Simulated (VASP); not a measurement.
Computed with PBE GGA, VASP's PBE PAW potentials (set 64) (plane waves; VASP).

A VASP calculation is set up with these files.

POSCAR:
```
Ga31As31Si
1
   11.5222104216     0.0000000000     0.0000000000
    0.0000000000    11.5222104216     0.0000000000
    0.0000000000     0.0000000000    11.5222104216
Ga As Si
31 31 1
Direct
  0.4972622791   0.0008678511   0.0008625745
  0.7504154635   0.2495004138   0.9975447794
  0.7499736835   0.9978863580   0.2495120079
  0.0006805976   0.9992876673   0.9993813376
  0.2504629782   0.2489230306   0.0002022630
  0.4999802118   0.5000020849   0.9989379822
  0.7510874790   0.7493807876   0.0002346466
  0.2507751765   0.0008054531   0.2493140836
  0.5008536303   0.2480767582   0.2465134252
  0.7521571000   0.4991567058   0.2463992808
  0.5000905820   0.9993068710   0.4989927187
  0.7542392599   0.2453341679   0.5013886746
  0.7510224278   0.0001837896   0.7492916749
  0.9992180230   0.5027123323   0.0008837958
  0.2492036235   0.7508073526   0.0012141645
  0.0020775421   0.2499876422   0.2496162198
  0.2510251166   0.5000008306   0.2529622873
  0.5000142595   0.7490838905   0.2529023008
  0.9993026426   0.0007598666   0.5026762760
  0.2512225093   0.2531831679   0.4998006374
  0.7469777403   0.7489749921   0.4997698421
  0.2492446537   0.0011278640   0.7506788851
  0.5000158924   0.2533504369   0.7490830914
  0.7467401396   0.4998884408   0.7491193126
  0.9991459766   0.7492555883   0.2493206522
  0.0005638930   0.4996288995   0.4990089586
  0.2485637707   0.7513367916   0.5031618507
  0.9996232500   0.2490935896   0.7491543326
  0.2485235133   0.5033594446   0.7511842499
  0.4966510470   0.7516161898   0.7512517035
  0.9989258186   0.7506952867   0.7507246369
  0.6279743471   0.1245417941   0.1242063128
  0.8754873124   0.3719065762   0.1241843126
  0.8756557994   0.1242794286   0.3718193543
  0.1256276276   0.1245857612   0.1245661269
  0.3764992773   0.3762123890   0.1262491688
  0.6237832252   0.6234435542   0.1263039585
  0.8753894467   0.8743277990   0.1245289360
  0.3773793362   0.1275433486   0.3756784023
  0.8725041646   0.6226085981   0.3757024867
  0.6235557683   0.1263512121   0.6233941575
  0.8732610789   0.3762388275   0.6230700764
  0.8755978545   0.1244138592   0.8740930645
  0.1259660113   0.6247000285   0.1264344562
  0.3752995263   0.8740735835   0.1263632147
  0.1251803535   0.3749451472   0.3748126282
  0.3778041832   0.6222856425   0.3814805552
  0.6250260712   0.8748735650   0.3748234509
  0.1262994536   0.1263778243   0.6244463106
  0.3777971828   0.3816634471   0.6221920810
  0.6186093191   0.6224820690   0.6223767674
  0.8737868791   0.8737860932   0.6244659269
  0.3753761806   0.1263123670   0.8738108244
  0.6249764877   0.3750011348   0.8750498605
  0.8737360611   0.6245425540   0.8738279431
  0.1245498772   0.8754438933   0.3755419211
  0.1237188032   0.6254879165   0.6252999915
  0.3743541077   0.8762116302   0.6253287120
  0.1245035838   0.3756627346   0.8753514941
  0.3742614265   0.6257567898   0.8759032440
  0.6243652608   0.8754704952   0.8754600924
  0.1252736004   0.8747139326   0.8747168181
  0.5042561117   0.4960814582   0.4959497039
```

### INCAR
```
SYSTEM = Ga31As31Si
PREC = Normal
ENCUT = 400
EDIFF = 1E-6
NELM = 100
ALGO = Fast
LREAL = Auto
LASPH = .TRUE.
ISMEAR = 0
SIGMA = 0.05
GGA = PE
LMAXMIX = 4
LWAVE = .FALSE.
LCHARG = .FALSE.
NELMIN = 4
ISYM = 0
ISPIN = 2
NUPDOWN = 2
MAGMOM = 63*0.0317
LORBIT = 11
LHYPERFINE = .TRUE.
```

KPOINTS:
```
Automatic
0
G
1 1 1
```

POTCAR, in this order: Ga As Si (PBE.64 set). Program: vasp_gam. Read from the step before: WAVECAR.

The run wrote:

### OSZICAR
```
       N       E                     dE             d eps       ncg     rms          rms(c)
DAV:   1    -0.254347360956E+03   -0.25435E+03   -0.18716E-05   808   0.813E-03    0.307E-03
RMM:   2    -0.254347360680E+03    0.27605E-06   -0.19567E-06   416   0.246E-03    0.134E-03
RMM:   3    -0.254347360590E+03    0.89816E-07   -0.73609E-07   460   0.121E-03    0.647E-04
RMM:   4    -0.254347360594E+03   -0.33106E-08   -0.22306E-07   226   0.620E-04
   1 F= -.25434736E+03 E0= -.25434736E+03  d E =-.431463E-05  mag=     2.0000
```

### OUTCAR
```
------------------------ aborting loop because EDIFF is reached ----------------------------------------
  FORCE on cell =-STRESS in cart. coord.  units (eV):
  Direction    XX          YY          ZZ          XY          YZ          ZX
  --------------------------------------------------------------------------------------
  Total        7.6838963      7.7173456      7.8199796     -0.2772383      0.0808335     -0.0811378
  in kB        8.0479389      8.0829729      8.1904695     -0.2903731      0.0846632     -0.0849819
  external PRESSURE =       8.1071271 kB  Pullay stress =       0.0000000 kB
  volume of cell :     1529.70
      direct lattice vectors                 reciprocal lattice vectors
    11.522210422  0.000000000  0.000000000     0.086788903  0.000000000  0.000000000
     0.000000000 11.522210422  0.000000000     0.000000000  0.086788903  0.000000000
     0.000000000  0.000000000 11.522210422     0.000000000  0.000000000  0.086788903
 POSITION                                       TOTAL-FORCE (eV/Angst)
 -----------------------------------------------------------------------------------
      5.72956      0.01000      0.00994         0.012952     -0.001678     -0.007671
      8.64644      2.87480     11.49392        -0.002511      0.001607     -0.003573
      8.64135     11.49786      2.87493         0.003347     -0.007704     -0.004262
      0.00784     11.51400     11.51508         0.006869     -0.004825     -0.004260
      2.88589      2.86814      0.00233        -0.000060      0.006984      0.012258
      5.76088      5.76113     11.50997        -0.000148      0.001040      0.000527
      8.65419      8.63452      0.00270        -0.010001      0.001630      0.012349
      2.88948      0.00928      2.87265         0.000835      0.013739      0.011010
      5.77094      2.85839      2.84038        -0.001811     -0.016974     -0.024303
      8.66651      5.75139      2.83906         0.010674      0.017505     -0.019790
      5.76215     11.51422      5.74950        -0.001865      0.005759      0.008166
      8.69050      2.82679      5.77711         0.018223     -0.015461      0.011755
      8.65344      0.00212      8.63350        -0.009092      0.008350      0.000789
     11.51320      5.79236      0.01018         0.000089     -0.008968     -0.009991
      2.87138      8.65096      0.01399        -0.007074      0.004224      0.001339
      0.02394      2.88041      2.87613         0.009651     -0.005956     -0.004009
      2.89236      5.76111      2.91468        -0.004219      0.002148     -0.003628
      5.76127      8.63110      2.91399        -0.002731      0.002934      0.000620
     11.51418      0.00876      5.79194         0.001329     -0.003165     -0.003423
      2.89464      2.91723      5.75881        -0.005820     -0.002057      0.004674
      8.60683      8.62985      5.75845        -0.006332      0.002315      0.006771
      2.87185      0.01300      8.64948        -0.002152     -0.001456      0.003627
      5.76129      2.91916      8.63109        -0.001471      0.000908      0.005003
      8.60410      5.75982      8.63151        -0.001395      0.001105      0.003982
     11.51237      8.63308      2.87273        -0.010206     -0.004842      0.006794
      0.00650      5.75683      5.74969        -0.002302      0.005229      0.005935
      2.86400      8.65706      5.79754         0.010108     -0.013692      0.012027
     11.51787      2.87011      8.63191        -0.008235      0.010942     -0.001392
      2.86354      5.79981      8.65530         0.008373      0.010642     -0.014583
      5.72252      8.66028      8.65608        -0.010710     -0.010642     -0.013913
     11.50983      8.64967      8.65001         0.001958      0.001283      0.000383
      7.23565      1.43500      1.43113         0.011527     -0.009247     -0.007823
     10.08755      4.28519      1.43088         0.010581     -0.013309     -0.011780
     10.08949      1.43197      4.28418         0.004017     -0.004998     -0.010303
      1.44751      1.43550      1.43528         0.006508     -0.001200      0.000651
      4.33810      4.33480      1.45467        -0.001006      0.004315     -0.003869
      7.18736      7.18345      1.45530        -0.004230      0.000201     -0.003387
     10.08642     10.07419      1.43485        -0.000138     -0.006294      0.000122
      4.34824      1.46958      4.32865        -0.006574     -0.008666      0.001519
     10.05318      7.17383      4.32892         0.006487      0.006296      0.002247
      7.18474      1.45585      7.18288         0.001497     -0.002073      0.006399
     10.06190      4.33510      7.17914         0.003719      0.003490      0.006928
     10.08882      1.43352     10.07148        -0.001534      0.000960     -0.006661
      1.45141      7.19793      1.45680        -0.009082      0.005903      0.002537
      4.32428     10.07126      1.45598        -0.004410      0.009504      0.003463
      1.44235      4.32020      4.31867         0.001815      0.003529      0.007520
      4.35314      7.17011      4.39550        -0.003527      0.007085     -0.020559
      7.20168     10.08048      4.31879        -0.001843     -0.002569      0.005723
      1.45525      1.45615      7.19500        -0.016633      0.004375      0.002965
      4.35306      4.39761      7.16903        -0.002800     -0.024009      0.006732
      7.12775      7.17237      7.17116         0.012980      0.002381      0.005170
     10.06796     10.06795      7.19523        -0.005404      0.011294      0.005819
      4.32516      1.45540     10.06823        -0.000534     -0.000291      0.014403
      7.20111      4.32084     10.08251        -0.001132      0.002784     -0.008303
     10.06737      7.19611     10.06843         0.000787      0.002384      0.014202
      1.43509     10.08705      4.32707         0.004975     -0.004701      0.007611
      1.42551      7.20700      7.20484        -0.005168     -0.000723      0.001110
      4.31339     10.09589      7.20517         0.003478      0.004264     -0.000374
      1.43456      4.32847     10.08598         0.006610      0.005535     -0.004847
      4.31232      7.21010     10.09234        -0.000663      0.002750     -0.006946
      7.19407     10.08736     10.08724        -0.006494     -0.005491     -0.005423
      1.44343     10.07864     10.07867         0.004412     -0.001523     -0.003011
      5.81015      5.71595      5.71444        -0.004497      0.007121      0.004955
 -----------------------------------------------------------------------------------
    total drift:                                0.086368     -0.097103     -0.120988
  FREE ENERGIE OF THE ION-ELECTRON SYSTEM (eV)
  ---------------------------------------------------
  free  energy   TOTEN  =      -254.3473605938 eV

  energy  without entropy=     -254.3473562791  energy(sigma->0) =     -254.34735844

 total charge

# of ion       s       p       d       tot
------------------------------------------
    1        1.081   1.109   0.122   2.312
    2        1.079   1.141   0.127   2.347
    3        1.079   1.140   0.127   2.346
    4        1.077   1.128   0.124   2.329
    5        1.082   1.113   0.121   2.316
    6        1.075   1.139   0.125   2.339
    7        1.082   1.113   0.121   2.316
    8        1.082   1.110   0.121   2.313
    9        1.130   0.962   0.092   2.183
   10        1.129   0.962   0.092   2.184
   11        1.075   1.137   0.125   2.338
   12        1.128   0.971   0.093   2.192
   13        1.082   1.113   0.121   2.316
   14        1.081   1.108   0.122   2.311
   15        1.078   1.130   0.125   2.334
   16        1.080   1.140   0.127   2.346
   17        1.079   1.122   0.123   2.323
   18        1.079   1.122   0.123   2.323
   19        1.081   1.109   0.122   2.312
   20        1.079   1.122   0.123   2.323
   21        1.079   1.122   0.123   2.323
...
```
(Selected blocks of OUTCAR.)

The supercell is sampled at Γ alone, which is coarse: total energies, pressure and levels can be off, energies of defects by several tenths of an eV.

The cell is a supercell with a defect, built from GaAs (zinc blende): Si_Ga-vac_As. It is neutral and held in a triplet by NUPDOWN = 2. The highest filled spin-up level (2.79 eV) lies above the lowest empty spin-down level (2.62 eV), so this is not the ground state, and the energy and forces belong to the forced triplet.
